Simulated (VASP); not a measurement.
A convergence study with VASP on Fe$_{3}$Ge (space group Pm-3m): one setting is varied, all else stays as given below, so the limit is that of these other settings. Each run relaxes cell and ions from the cell shown.

```
CELL_PARAMETERS angstrom
      3.66050     0.00000     0.00000
      0.00000     3.66050     0.00000
      0.00000     0.00000     3.66050
ATOMIC_POSITIONS crystal
  Fe 0.00000 0.50000 0.50000
  Fe 0.50000 0.00000 0.50000
  Fe 0.50000 0.50000 0.00000
  Ge 0.00000 0.00000 0.00000
```

Computed with PBEsol GGA, VASP's PBE PAW potentials (set 64) (plane waves; VASP 6.6.1). The tightest run used: 550 eV cut-off, 12×12×12 Γ-centred mesh, first-order Methfessel-Paxton smearing of 0.10 eV, potentials Fe Ge_d.

Q: The settings run are 2×2×2 mesh; 3×3×3 mesh; 4×4×4 mesh; 5×5×5 mesh; 6×6×6 mesh; 8×8×8 mesh; 9×9×9 mesh; 10×10×10 mesh; 11×11×11 mesh; 12×12×12 mesh. From which on does the relaxed volume stay within 0.1 Å³/atom of the tightest run?

A: From 3×3×3 mesh on: it is off by 0.008 there and by no more than 0.1 in any finer run, while 2×2×2 mesh is off by 0.229.
```
setting        relaxed volume (Å³/atom)  E (eV/atom)  moment (μB)  irreducible k-points  difference judged (Å³/atom)
-------------  ------------------------  -----------  -----------  --------------------  ---------------------------
2×2×2 mesh                       11.732      -7.9600        7.053                     4                        0.229
3×3×3 mesh                       11.494      -8.0519        6.087                     4                        0.008
4×4×4 mesh                       11.519      -8.0691        6.300                    10                        0.016
5×5×5 mesh                       11.512      -8.0651        6.283                    10                        0.009
6×6×6 mesh                       11.502      -8.0605        6.222                    20                        0.001
8×8×8 mesh                       11.511      -8.0591        6.253                    35                        0.008
9×9×9 mesh                       11.497      -8.0587        6.190                    35                        0.005
10×10×10 mesh                    11.513      -8.0585        6.244                    56                        0.011
11×11×11 mesh                    11.506      -8.0592        6.244                    56                        0.003
12×12×12 mesh                    11.503      -8.0591        6.216                    84                        0.000
```

The structure comes from a computed database's Fe3Ge entry (Pm-3m); how it stands against other phases isn't given here.
